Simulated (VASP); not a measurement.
Write the native input for VASP 6.6.1 that does the following.

```yaml
Task: relaxation of shape and atoms at fixed volume
Functional: PBE
Potentials_or_basis: VASP PAW PBE potentials, release 64 (Sr_sv)
Cutoff: 600 eV
k_mesh: 9 × 9 × 3
Occupations: fermi-dirac, width 0.08 eV
Spin: no spin polarisation
Dipole_correction: no
Further_INCAR_settings: ALGO = Normal; EDIFF = 1e-06; IBRION = 2; EDIFFG = -0.005; NSW = 50; ISIF = 4
```

The structure of Sr lies in POSCAR:

```
Sr
1.0
    3.5998720958      0.0000000000      0.0000000000
   -1.7999360479      3.1175806853      0.0000000000
    0.0000000000      0.0000000000     11.7879488393
Sr
4
Direct
    0.0000000000      0.0000000000      0.0000000000
    0.0000000000      0.0000000000      0.5000000000
    0.3333333333      0.6666666667      0.2500000000
    0.6666666667      0.3333333333      0.7500000000
```

This isn't the form of Sr at room conditions, which is fcc.

These files were run (other wordings do the same):

INCAR

```
  PREC = Accurate
  ENCUT = 600
  EDIFF = 1E-6
  ISMEAR = -1
  SIGMA = 0.08
  LREAL = False
  LASPH = True
  NELM = 100
  ALGO = Normal
  ISIF = 4
  LWAVE = False
  LCHARG = False
  GGA = PE
  IBRION = 2
  NSW = 50
  EDIFFG = -0.005
```

KPOINTS

```
regular mesh
0
Gamma
  9 9 3
```

Potentials or basis: VASP PAW PBE potentials, release 64 (Sr_sv).

Launch:

```sh
$ cat potpaw_PBE.64/Sr_sv/POTCAR > POTCAR
$ mpirun -np 1 vasp_std > vasp.out
```

Results of the run:

```yaml
Energy_gained_by_relaxing: 0.0 meV/atom
Ionic_steps: 3
Pressure_after_relaxing: 12.9 GPa
Band_gap_on_the_k_mesh: zero (bands 20 and 21 overlap by 0.29 eV)
```

Caveat: the highest band is partly filled, so the run has too few bands.

Run time: 2.5 min on 1 thread of Intel(R) Xeon(R) Platinum 8259CL CPU @ 2.50GHz (Skylake/Cascade Lake), on a shared host, peak memory 0.32 GiB.
